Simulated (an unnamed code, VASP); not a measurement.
**Pt (321) in two plane-wave programs**

Wanted: the spread between two codes on one cell, functional and k mesh. Of the first pair: The structure shown is the start of the unnamed-code relaxation below; VASP solves that cell, so the two are compared at the walk's first step.

Calculated with the unnamed code; plane waves, with VASP 6.6.1 beside it; PBE.

### 1. The structure

The cell holds 24 atoms: 24 Pt. Cell: a = 4.801 Å, b = 6.198 Å, c = 28.048 Å, α = 90.0°, β = 90.0°, γ = 105.0°. Vacuum lies along c.

### 2. The unnamed code: relaxation, PBE

The unnamed code runs on its default PAW (the set named soft_2) files.

The two programs are compared at the cell with which this relaxation starts, whose forces are those of its first step.

Input file input.yaml:

```yaml
crystal:
  lattice:
    - [4.8009998959, 0.0, 0.0]
    - [-1.6003332986, 5.9878989081, 0.0]
    - [0.0, 0.0, 28.0481367854]
  atoms:
    - { symbol: Pt, position: [0.8571428571, 0.5714285714, 0.285223937] }
    - { symbol: Pt, position: [0.2857142857, 0.3571428571, 0.3039001164] }
    - { symbol: Pt, position: [0.7142857143, 0.1428571429, 0.3225762958] }
    - { symbol: Pt, position: [0.1428571429, 0.9285714286, 0.3412524752] }
    - { symbol: Pt, position: [0.5714285714, 0.7142857143, 0.3599286546] }
    - { symbol: Pt, position: [0.0, 0.5, 0.378604834] }
    - { symbol: Pt, position: [0.4285714286, 0.2857142857, 0.3972810134] }
    - { symbol: Pt, position: [0.8571428571, 0.0714285714, 0.4159571927] }
    - { symbol: Pt, position: [0.2857142857, 0.8571428571, 0.4346333721] }
    - { symbol: Pt, position: [0.7142857143, 0.6428571429, 0.4533095515] }
    - { symbol: Pt, position: [0.1428571429, 0.4285714286, 0.4719857309] }
    - { symbol: Pt, position: [0.5714285714, 0.2142857143, 0.4906619103] }
    - { symbol: Pt, position: [0.0, 0.0, 0.5093380897] }
    - { symbol: Pt, position: [0.4285714286, 0.7857142857, 0.5280142691] }
    - { symbol: Pt, position: [0.8571428571, 0.5714285714, 0.5466904485] }
    - { symbol: Pt, position: [0.2857142857, 0.3571428571, 0.5653666279] }
    - { symbol: Pt, position: [0.7142857143, 0.1428571429, 0.5840428073] }
    - { symbol: Pt, position: [0.1428571429, 0.9285714286, 0.6027189866] }
    - { symbol: Pt, position: [0.5714285714, 0.7142857143, 0.621395166] }
    - { symbol: Pt, position: [0.0, 0.5, 0.6400713454] }
    - { symbol: Pt, position: [0.4285714286, 0.2857142857, 0.6587475248] }
    - { symbol: Pt, position: [0.8571428571, 0.0714285714, 0.6774237042] }
    - { symbol: Pt, position: [0.2857142857, 0.8571428571, 0.6960998836] }
    - { symbol: Pt, position: [0.7142857143, 0.6428571429, 0.714776063] }
hamiltonian:
  xc: pbe
kpoints:
  mp_grid: { grid: [8, 6, 1] }
scf:
  occupations: { method: methfessel_paxton, width: 0.1 }
  convergence: { dr2_threshold: 1.0e-09 }
efield:
  axis: 3
  dipole_correction: true
relax:
  f_tol: 0.01
  max_steps: 40
  constraints: [{ sites: [11, 12] }]
output:
  write_potential: true
  write_density: true
  volumetric_format: npy
  elf: true
```

Run with:

```
$ dft run input.yaml --threads 8 --pin off --max-ram 24576MiB --backend cpu --events-out ev --progress --plain --runs-dir out
```

Numbers of over 12 decimals in the logs are rounded to 6 here.

Log:

```text
Engine: dft, aarch64-unknown-linux-gnu
Pseudopotentials: kind: paw
Pseudopotential: Pt, paw, valence charge 18, recommended cutoff 420 eV (normal), Pt.paw
Functional definition: PBE
  parameter kappa = 0.804
  parameter beta = 0.066725
  exchange = pbe_x(kappa = kappa, mu = beta*pi^2/3)
  correlation = pbe_c(beta = beta)
Crystal: 24 atoms, lattice volume = 806.325 Å³
Basis set: ecut = 420 eV, 15741 PW (Γ), exchange–correlation on 72×90×384 points (8 copies of the dense FFT grid, shifted against one another)
Bands: 260, of which v1, the nominal top of the filled ones, is band 216 counted from 1 (215 counted from 0)
Symmetry: 1 space group operations
k-points: 26 of 48 (time reversal used)
Non-local potential: Pt, projectors of the file, l = 0: 3, l = 1: 2, l = 2: 2, l = 3: 1
PAW form: soft (Blöchl's): semilocal exchange-correlation on the pseudo side does not see the compensation charge
PAW one-centre angular grid: Pt, 590 points (default); XC on 64 Gauss nodes
Initial density: superposition of atomic densities (neutral atoms: chi_scale 0, normalization atom), corrected by the library's trained network
Initial wavefunctions: pseudopotential atomic-orbital guess
Functional: x = pbe(κ = 0.804, μ = 0.219515), c = pbe(β = 0.066725)
SCF iter   1: F=—  HF=-300545.570933 eV  |F-HF|=—  |Δ(HF+E_count)|=         —  Δρ=1.50e-2  dr2=2.47e1  ethr=1.77e-3  p=-0.000 e·Å  D=-1.28e-12 V/Å  ΔV_dip=0.00 eV  dr2_dipole=2.06e-7  V_vac-E_F(+/−)=4.89/4.89 eV  ⟨swp⟩=7.8  Hψ=28571  notcnv=0  defer=432
efield: sawtooth ramp at fractional position 0.9500 (placed from the atoms, in the widest stretch of the axis that holds none; the zero of the levels goes with the place), width 0.1000; the density the first Hamiltonian is built on has a dipole p = -0.000 e·Å; the dipole correction subtracts the counter field D = -1.28e-12 V/Å, which shifts the + side's vacuum level by +0.00 eV against the − side's; the planar-averaged density in the ramp window peaks in size at 9.2e-6 e/Å³
preconditioner: auto → LDOS  [metal: Δε(μ)=0.003 eV  Ē_g=7.462 eV  σ=0.100 eV  W_gap=0.02  n_scr=200 (ndim 8)  ℏωp=20.3 eV  f_vac=0.501  D(μ)=54.28/eV (n_scr^D=592)  β→1.0]
SCF iter   2: F=—  HF=-300545.271402 eV  |F-HF|=—  |Δ(HF+E_count)|=   3.00e-1  S|Δr|=    0.00e0  Δρ=6.15e-3  dr2=1.83e0  ethr=1.77e-3  p=0.000 e·Å  D=2.23e-6 V/Å  ΔV_dip=-0.00 eV  dr2_dipole=7.54e-7  V_vac-E_F(+/−)=5.30/5.30 eV  ⟨swp⟩=1.0  Hψ=7774  notcnv=0  defer=560
SCF iter   3: F=—  HF=-300545.267287 eV  |F-HF|=—  |Δ(HF+E_count)|=   4.12e-3  S|Δr|=    0.00e0  Δρ=3.24e-3  dr2=3.53e-1  ethr=4.24e-4  p=-0.000 e·Å  D=-9.85e-6 V/Å  ΔV_dip=0.00 eV  dr2_dipole=7.17e-7  V_vac-E_F(+/−)=5.24/5.24 eV  ⟨swp⟩=1.9  Hψ=6116  notcnv=0  defer=664
SCF iter   4: F=—  HF=-300545.240203 eV  |F-HF|=—  |Δ(HF+E_count)|=   2.71e-2  S|Δr|=    0.00e0  Δρ=6.27e-4  dr2=8.06e-3  ethr=8.17e-5  p=-0.000 e·Å  D=-9.40e-7 V/Å  ΔV_dip=0.00 eV  dr2_dipole=1.04e-7  V_vac-E_F(+/−)=5.33/5.33 eV  ⟨swp⟩=2.0  Hψ=8318  notcnv=0  defer=664
SCF iter   5: F=—  HF=-300545.240244 eV  |F-HF|=—  |Δ(HF+E_count)|=   4.09e-5  S|Δr|=    0.00e0  Δρ=3.48e-4  dr2=2.38e-3  ethr=1.86e-6  p=-0.000 e·Å  D=-2.54e-6 V/Å  ΔV_dip=0.00 eV  dr2_dipole=1.47e-8  V_vac-E_F(+/−)=5.32/5.32 eV  ⟨swp⟩=2.5  Hψ=10227  notcnv=0  defer=664
SCF iter   6: F=—  HF=-300545.240136 eV  |F-HF|=—  |Δ(HF+E_count)|=   1.08e-4  S|Δr|=    0.00e0  Δρ=1.80e-4  dr2=7.96e-4  ethr=5.50e-7  p=-0.000 e·Å  D=-6.30e-7 V/Å  ΔV_dip=0.00 eV  dr2_dipole=1.93e-9  V_vac-E_F(+/−)=5.32/5.32 eV  ⟨swp⟩=2.2  Hψ=8764  notcnv=0  defer=664
SCF iter   7: F=—  HF=-300545.240107 eV  |F-HF|=—  |Δ(HF+E_count)|=   2.92e-5  S|Δr|=    0.00e0  Δρ=8.90e-5  dr2=1.51e-4  ethr=1.84e-7  p=0.000 e·Å  D=1.93e-7 V/Å  ΔV_dip=-0.00 eV  dr2_dipole=2.74e-10  V_vac-E_F(+/−)=5.32/5.32 eV  ⟨swp⟩=1.5  Hψ=6957  notcnv=0  defer=664
SCF iter   8: F=—  HF=-300545.240138 eV  |F-HF|=—  |Δ(HF+E_count)|=   3.11e-5  S|Δr|=    0.00e0  Δρ=2.92e-5  dr2=2.12e-5  ethr=3.50e-8  p=-0.000 e·Å  D=-2.78e-10 V/Å  ΔV_dip=0.00 eV  dr2_dipole=2.57e-10  V_vac-E_F(+/−)=5.32/5.32 eV  ⟨swp⟩=2.1  Hψ=8446  notcnv=0  defer=664
SCF iter   9: F=—  HF=-300545.241369 eV  |F-HF|=—  |Δ(HF+E_count)|=   1.23e-3  S|Δr|=    0.00e0  Δρ=1.48e-5  dr2=3.90e-6  ethr=4.91e-9  p=0.000 e·Å  D=2.10e-7 V/Å  ΔV_dip=-0.00 eV  dr2_dipole=7.55e-11  V_vac-E_F(+/−)=5.32/5.32 eV  ⟨swp⟩=2.0  Hψ=9150  notcnv=0  defer=565
SCF iter  10: F=—  HF=-300545.241369 eV  |F-HF|=—  |Δ(HF+E_count)|=   2.75e-7  S|Δr|=    0.00e0  Δρ=8.63e-6  dr2=1.51e-6  ethr=9.04e-10  p=0.000 e·Å  D=7.07e-9 V/Å  ΔV_dip=-0.00 eV  dr2_dipole=4.95e-12  V_vac-E_F(+/−)=5.32/5.32 eV  ⟨swp⟩=2.0  Hψ=8726  notcnv=0  defer=565
SCF iter  11: F=—  HF=-300545.241369 eV  |F-HF|=—  |Δ(HF+E_count)|=   4.75e-8  S|Δr|=    0.00e0  Δρ=4.88e-6  dr2=5.16e-7  ethr=3.50e-10  p=0.000 e·Å  D=2.29e-8 V/Å  ΔV_dip=-0.00 eV  dr2_dipole=1.67e-14  V_vac-E_F(+/−)=5.32/5.32 eV  ⟨swp⟩=1.9  Hψ=7545  notcnv=0  defer=565
[...]
k-point 2: bands = [... 212 lower, 7.2719, 7.3330, 7.3912, 7.4472, 7.5017, 7.5549, 7.5811, 7.6183, ... 40 higher]
  k-point 25: bands = [... 212 lower, 7.3601, 7.3709, 7.3860, 7.4154, 7.4838, 7.5356, 7.6311, 7.7329, ... 40 higher]
--- Relaxed structure (6 steps of the walk, 5 accepted, 0 SCFs on fresh bases) ---
  F+E_penalty+E_count = -300545.96762222 eV   max|allowed force component| = 4.033e-3 eV/Å
  atoms:
    - { symbol: Pt, position: [0.854428, 0.552896, 0.286662] }
    - { symbol: Pt, position: [0.284092, 0.352904, 0.301075] }
    - { symbol: Pt, position: [0.717131, 0.136860, 0.316900] }
    - { symbol: Pt, position: [0.145726, 0.924847, 0.330378] }
    - { symbol: Pt, position: [0.564722, 0.721881, 0.352911] }
    - { symbol: Pt, position: [0.00109349, 0.507776, 0.377985] }
    - { symbol: Pt, position: [0.430953, 0.284789, 0.394802] }
    - { symbol: Pt, position: [0.862876, 0.068776, 0.412628] }
    - { symbol: Pt, position: [0.291467, 0.860548, 0.432654] }
    - { symbol: Pt, position: [0.711331, 0.645957, 0.452306] }
    - { symbol: Pt, position: [0.139802, 0.429598, 0.470590] }
    - { symbol: Pt, position: [0.5714285714, 0.214286, 0.4906619103] }
    - { symbol: Pt, position: [0.0, 0.0, 0.5093380897] }
    - { symbol: Pt, position: [0.431627, 0.784688, 0.529410] }
    - { symbol: Pt, position: [0.860098, 0.568329, 0.547694] }
    - { symbol: Pt, position: [0.279961, 0.353737, 0.567346] }
    - { symbol: Pt, position: [0.708552, 0.145509, 0.587372] }
    - { symbol: Pt, position: [0.140476, 0.929496, 0.605198] }
    - { symbol: Pt, position: [0.570335, 0.706510, 0.622015] }
    - { symbol: Pt, position: [0.00670625, 0.492405, 0.647089] }
    - { symbol: Pt, position: [0.425703, 0.289439, 0.669622] }
    - { symbol: Pt, position: [0.854298, 0.077426, 0.683100] }
    - { symbol: Pt, position: [0.287337, 0.861382, 0.698925] }
    - { symbol: Pt, position: [0.717000, 0.661390, 0.713338] }
```

Wall time 16 min (8 threads of Arm Neoverse V1, shared host); peak memory 10 GiB.

[end of part 1 of 2]

[Lines on the potential files, build, host, timing and source positions are cut from VASP's logs without a mark.]

[Logs are printed without paths, hosts, clocks, repeated set-up lines and the standing remarks that a program may print on its own settings, such as how far it seeks lower states.]

[Hosts, paths, dates, database ids (printed as entryN), source tags and the programs' standing remarks are cut or masked in the printed files.]

[VASP runs that did not converge can be left out without a line of their own.]
